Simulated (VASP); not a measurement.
Level of theory: PBEsol GGA, VASP's PBE PAW potentials (set 64) (plane waves; VASP 6.6.1).

A VASP calculation is set up with these files.

KPOINTS:
```
Automatic mesh
0
Gamma
15 15 8
0 0 0
```

**INCAR**
```
ALGO  =  Normal
EDIFF  =  1E-7
ENCUT  =  400
GGA  =  PS
ISIF  =  2
ISMEAR  =  -5
LASPH  =  .True.
LCHARG  =  .True.
LORBIT  =  11
LREAL  =  .False.
LWAVE  =  .False.
NEDOS  =  601
NELM  =  100
PREC  =  Accurate
SYSTEM  =  Mg
```

### POSCAR
```
Mg
1
    1.5955127796    -2.7635096442     0.0000000000
    1.5955127796     2.7635096442     0.0000000000
    0.0000000000     0.0000000000     5.0915719757
Mg
2
Direct
  0.3333330000   0.6666670000   0.2500000000
  0.6666670000   0.3333330000   0.7500000000
```

POTCAR, in this order: Mg (PBE.64 set). Program: vasp_std.

What VASP printed:

**OUTCAR**
```
 ion  position               nearest neighbor table
   1  0.333  0.667  0.250-   2 3.14   2 3.14   2 3.14   2 3.14   2 3.14   2 3.14
   2  0.667  0.333  0.750-   1 3.14   1 3.14   1 3.14   1 3.14   1 3.14   1 3.14
  LATTYP: Found a hexagonal cell.
 ALAT       =     3.1910259453
 C/A-ratio  =     1.5955909049
 Subroutine PRICEL returns:
 Original cell was already a primitive cell.
 Subroutine GETGRP returns: Found 24 space group operations
The static configuration has the point symmetry D_3d.
 The point group associated with its full space group is D_6h.
The dynamic configuration has the point symmetry D_3d.
 Subroutine INISYM returns: Found 24 space group operations
 Subroutine IBZKPT returns following result:
 Found    135 irreducible k-points:

 Following reciprocal coordinates:
            Coordinates               Weight
  0.000000  0.000000  0.000000      1.000000
  0.066667  0.000000  0.000000      6.000000
  0.133333 -0.000000  0.000000      6.000000
  0.200000 -0.000000  0.000000      6.000000
  0.266667 -0.000000  0.000000      6.000000
  0.333333 -0.000000  0.000000      6.000000
  0.400000 -0.000000  0.000000      6.000000
...
```

**OSZICAR**
```
       N       E                     dE             d eps       ncg     rms          rms(c)
DAV:   1    -0.107755752309E+01   -0.10776E+01   -0.11584E+03  1620   0.382E+02
DAV:   2    -0.345213520456E+01   -0.23746E+01   -0.23180E+01  2130   0.255E+01
DAV:   3    -0.346677713100E+01   -0.14642E-01   -0.14798E-01  2286   0.283E+00
DAV:   4    -0.346681607735E+01   -0.38946E-04   -0.39165E-04  2184   0.126E-01
DAV:   5    -0.346681624743E+01   -0.17008E-06   -0.17836E-06  2292   0.659E-03    0.980E-01
DAV:   6    -0.345622677309E+01    0.10589E-01   -0.53483E-04  1968   0.219E-01    0.624E-01
DAV:   7    -0.344673739085E+01    0.94894E-02   -0.22767E-03  1764   0.399E-01    0.318E-02
DAV:   8    -0.344675515226E+01   -0.17761E-04   -0.13731E-05  2538   0.318E-02    0.642E-03
DAV:   9    -0.344676079332E+01   -0.56411E-05   -0.97210E-07  1932   0.621E-03    0.603E-04
DAV:  10    -0.344676094801E+01   -0.15469E-06   -0.34279E-09  1410   0.465E-04    0.101E-04
DAV:  11    -0.344676104318E+01   -0.95177E-07   -0.26733E-10  1098   0.144E-04
   1 F= -.34467610E+01 E0= -.34467610E+01  d E =0.000000E+00
```

**OUTCAR**
```
------------------------ aborting loop because EDIFF is reached ----------------------------------------
  FORCE on cell =-STRESS in cart. coord.  units (eV):
  Direction    XX          YY          ZZ          XY          YZ          ZX
  --------------------------------------------------------------------------------------
  Total       -0.0672523     -0.0672524      0.0627119      0.0000000      0.0000000      0.0000000
  in kB       -2.3997988     -2.3997996      2.2377788      0.0000000      0.0000000      0.0000000
  external PRESSURE =      -0.8539399 kB  Pullay stress =       0.0000000 kB
  volume of cell :       44.90
      direct lattice vectors                 reciprocal lattice vectors
     1.595512780 -2.763509644  0.000000000     0.313378875 -0.180929349  0.000000000
     1.595512780  2.763509644  0.000000000     0.313378875  0.180929349  0.000000000
     0.000000000  0.000000000  5.091571976     0.000000000  0.000000000  0.196402998
 POSITION                                       TOTAL-FORCE (eV/Angst)
 -----------------------------------------------------------------------------------
      1.59551      0.92117      1.27289        -0.000000      0.000000      0.000000
      1.59551     -0.92117      3.81868         0.000000     -0.000000      0.000000
 -----------------------------------------------------------------------------------
    total drift:                                0.000001     -0.000006      0.000001
  FREE ENERGIE OF THE ION-ELECTRON SYSTEM (eV)
  ---------------------------------------------------
  free  energy   TOTEN  =        -3.4467610432 eV

  energy  without entropy=       -3.4467610432  energy(sigma->0) =       -3.44676104

 total charge

# of ion       s       p       d       tot
------------------------------------------
    1        0.206   0.133   0.012   0.350
    2        0.206   0.133   0.012   0.350
--------------------------------------------------
tot          0.411   0.265   0.024   0.700
```
(Selected blocks of OUTCAR.)

For a metal the tetrahedron method with Blöchl corrections gives inexact stress and forces.

The compound is Mg in the hcp structure. The cell comes from an earlier relaxation, but its shape isn't well converged: c/a (1.596) is clearly lower than in real magnesium, and the stress left here, though inexact, would lengthen c and shorten a. Don't take this c/a as PBEsol's equilibrium value.
